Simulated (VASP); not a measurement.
Method: PBE GGA with D3 dispersion (Becke-Johnson damping), VASP's PBE PAW potentials (set 64) (plane waves; VASP).

The input files of a VASP run:

### INCAR
```
# general
SYSTEM   =  GaSb
PREC     =  Accurate
ENCUT    =  520
LREAL    =  .FALSE.   # projection in real space or not
LASPH    =  .TRUE.   # aspherical one-centre terms

# electronic loop
EDIFF    =  1E-7   # SCF stop (eV)
NELM     =  100   # most electronic steps
ALGO     =  Normal   # blocked Davidson
LMAXMIX  =  4   # l cut-off of mixed one-centre charges

# smearing
ISMEAR   =  -5

# functional
GGA      =  PE   # PBE
IVDW     =  12

# ions
ISIF     =  2

# output
LWAVE    =  .FALSE.
LCHARG   =  .TRUE.
LORBIT   =  11
NEDOS    =  601   # DOS grid
```

File POSCAR:
```
GaSb
1
    0.0000000000     3.0674511889     3.0674511889
    3.0674511889     0.0000000000     3.0674511889
    3.0674511889     3.0674511889     0.0000000000
Ga Sb
1 1
Direct
  0.0000000000   0.0000000000   0.0000000000
  0.2500000000   0.2500000000   0.2500000000
```

**KPOINTS**
```
Regular mesh
0
G
12 12 12
0 0 0
```

POTCAR, in this order: Ga_d Sb (PBE.64 set). Program: vasp_std.

What VASP printed:

File OSZICAR:
```
       N       E                     dE             d eps       ncg     rms          rms(c)
DAV:   1     0.800929394392E+02    0.80093E+02   -0.88567E+03  1880   0.171E+03
DAV:   2    -0.124967539454E+01   -0.81343E+02   -0.79293E+02  2052   0.320E+02
DAV:   3    -0.730179921760E+01   -0.60521E+01   -0.60260E+01  2357   0.748E+01
DAV:   4    -0.740927803090E+01   -0.10748E+00   -0.10744E+00  2116   0.110E+01
DAV:   5    -0.741220521745E+01   -0.29272E-02   -0.29271E-02  2446   0.161E+00    0.316E+00
DAV:   6    -0.737009838896E+01    0.42107E-01   -0.71865E-02  2637   0.475E+00    0.190E+00
DAV:   7    -0.735769496021E+01    0.12403E-01   -0.42082E-02  2152   0.193E+00    0.342E-01
DAV:   8    -0.735862568964E+01   -0.93073E-03   -0.46762E-03  2313   0.951E-01    0.751E-02
DAV:   9    -0.735910378737E+01   -0.47810E-03   -0.73506E-04  2048   0.231E-01    0.343E-02
DAV:  10    -0.735913649053E+01   -0.32703E-04   -0.45627E-05  2275   0.511E-02    0.926E-03
DAV:  11    -0.735915764603E+01   -0.21156E-04   -0.34564E-05  1987   0.508E-02    0.357E-03
DAV:  12    -0.735915849738E+01   -0.85135E-06   -0.13545E-06  2257   0.112E-02    0.919E-04
DAV:  13    -0.735915849195E+01    0.54292E-08   -0.79625E-08  1504   0.198E-03
   1 F= -.80181047E+01 E0= -.80181047E+01  d E =0.000000E+00
```

OUTCAR:
```
------------------------ aborting loop because EDIFF is reached ----------------------------------------
 Edisp (eV)   -0.65895
  FORCE on cell =-STRESS in cart. coord.  units (eV):
  Direction    XX          YY          ZZ          XY          YZ          ZX
  --------------------------------------------------------------------------------------
  Total      -0.01900    -0.01900    -0.01900     0.00000     0.00000    -0.00000
  in kB      -0.52738    -0.52738    -0.52738     0.00000     0.00000    -0.00000
  external pressure =       -0.53 kB  Pullay stress =        0.00 kB
  volume of cell :       57.72
      direct lattice vectors                 reciprocal lattice vectors
     0.000000000  3.067451189  3.067451189    -0.163001779  0.163001779  0.163001779
     3.067451189  0.000000000  3.067451189     0.163001779 -0.163001779  0.163001779
     3.067451189  3.067451189  0.000000000     0.163001779  0.163001779 -0.163001779
  FREE ENERGIE OF THE ION-ELECTRON SYSTEM (eV)
  ---------------------------------------------------
  free  energy   TOTEN  =        -8.0181047357 eV

  energy  without entropy=       -8.0181047357  energy(sigma->0) =       -8.01810474

 total charge

# of ion       s       p       d       tot
------------------------------------------
    1        0.910   0.757   9.962  11.629
    2        1.130   1.335   0.027   2.492
--------------------------------------------------
tot          2.040   2.093   9.989  14.121
```
(Selected blocks of OUTCAR.)

GaSb is a semiconductor, but this PBE run finds no gap on its mesh. For a metal the tetrahedron method with Blöchl corrections gives inexact stress and forces.

The compound is GaSb in the zinc blende structure. It was relaxed first.
